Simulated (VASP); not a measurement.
VASP runs on Ag (fcc) share one base input (PBE GGA, plane waves, VASP's PBE PAW potentials (set 64)) and change the settings named in each case.

**KPOINTS**
```
Regular mesh
0
G
 14 14 14
0 0 0
```

File POSCAR:
```
Ag
1
    0.0000000000     2.0992770000     2.0088190000
    2.0882910000     0.0000000000     2.0088190000
    2.0882910000     2.0992770000     0.0000000000
Ag
1
Direct
  0.0000000000   0.0000000000   0.0000000000
```

### INCAR
```
SYSTEM = Ag
PREC = Accurate; ENCUT = 400; LREAL = .FALSE.
LASPH = .TRUE.
EDIFF = 1E-6; NELM = 100; ALGO = Normal
LMAXMIX = 4
ISMEAR = 1; SIGMA = 0.1
GGA = PE
ISIF = 2
LWAVE = .FALSE.; LCHARG = .FALSE.
```

POTCAR, in this order: Ag (PBE.64 set). Program: vasp_std.

```csv
change,E(σ→0) (eV/atom),pressure (GPa)
base run,-2.7145,0.87
"ENCUT = 520, POTCAR Ag_pv (PBE.64 set)",-2.6985,1.01
ENCUT = 520,-2.7145,1.20
ENCUT = 800,-2.7142,1.24
```
 Energies of different potentials or functionals have different zeros.  The base run's pressure lies -0.37 GPa from that at 800 eV (Pulay error).

Left out are runs that ran out of time, are held back, or changed the cell or the kind of run, fixed moments of cells without a moment, rows past the twelfth, gaps on odd meshes, pressures of charged cells and columns that move by less than the noise.

The compound is Ag in the fcc structure. The cell was not relaxed at this level, it is distorted from the ideal structure.
